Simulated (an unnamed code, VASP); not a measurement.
**Li3SiN2 in VASP and in the unnamed code**

```
Si N Li
1.0
     4.81433    0.00000    0.00000
     0.00000    4.81433    0.00000
     0.00000    0.00000    5.45269
Si N Li
2 4 6
Direct
  0.00000 0.00000 0.00000
  0.50000 0.50000 0.50000
  0.29620 0.29620 0.50000
  0.20380 0.79620 0.00000
  0.70380 0.70380 0.50000
  0.79620 0.20380 0.00000
  0.00000 0.50000 0.25000
  0.00000 0.50000 0.75000
  0.50000 0.00000 0.25000
  0.50000 0.00000 0.75000
  0.00000 0.00000 0.50000
  0.50000 0.50000 0.00000
```

The cell was built by a generator and needn't be a form met in nature.

Alike in both runs: task single point; functional r2SCAN; k mesh 7 × 7 × 6; no spin polarisation.

|  | VASP | unnamed code |
| --- | --- | --- |
| version | VASP 6.6.1 | unnamed code |
| potentials or method | VASP PAW PBE potentials, release 64 (Si, N, Li_sv) | PAW plane waves |
| plane-wave cutoff (eV) | 520 | 500 |
| occupations | fermi-dirac, width 0.1 eV | fermi-dirac |
| valence electrons in the cell | 46 | 46 |

The unnamed code gave:

| Property | Result |
| --- | --- |
| rms of the force components (eV/Å) | 5.950 |

Problem. What did VASP give for the same quantities?

Solution. rms of the force components (eV/Å): 5.848.

Atom by atom the forces differ by 0.102 eV/Å (rms over components).

Caveats: the PAW data sets were made with another functional, which shifts forces and pressure a little (VASP).
